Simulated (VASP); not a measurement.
A (001) film of BAs (zinc blende) is held to a substrate: both in-plane axes are strained alike, while the normal axis and the ions relax (no surfaces; a periodic cell). The unstrained cell:

Space group I-4m2 (No. 119); a = b = 3.3555 Å, c = 4.7378 Å, α = β = γ = 90.00°

```csv
atom,site,symmetry,x,y,z
B,2a,-4m2,0.0000,0.0000,0.0000
As,2d,-4m2,0.5000,0.0000,0.2500
```

The numbers are results of LDA (Ceperley-Alder, Perdew-Zunger), VASP's LDA PAW potentials (set 64) (plane waves; VASP), not measurements. The films relaxed at 620 eV, and energies and bands are at 520 eV on a 7×7×5 Γ-centred mesh. The normal strain counts from the row without strain; gaps come from mesh and path in this cell's own zone, into which the crystal's zone is folded, and 0.00 means none. mBJ runs use the same cells.

```csv
in-plane strain (%),strain along the normal (%),E over the lowest row (meV/atom),"gap, LDA (eV)","gap, mBJ (eV)"
-3,+1.63,25.3,0.71,1.30
-2,(withheld),(withheld),(withheld),(withheld)
-1,+0.57,2.6,0.98,1.60
+0,+0.00,0.0,1.08,1.70
+1,-0.47,2.8,0.87,1.50
+2,-1.01,10.7,0.66,1.29
+3,(withheld),(withheld),(withheld),(withheld)
```

Q: Complete the blanks.

A: 
- +3, strain along the normal (%): -1.58
- +3, E over the lowest row (meV/atom): 23.3
- +3, gap, LDA (eV): 0.46
- +3, gap, mBJ (eV): 1.08
- -2, strain along the normal (%): +1.10
- -2, E over the lowest row (meV/atom): 10.9
- -2, gap, LDA (eV): 0.85
- -2, gap, mBJ (eV): 1.45

Runs of the series that failed, ran out of time, didn't relax or are held back are left out.

The compound is BAs in the zinc blende structure.
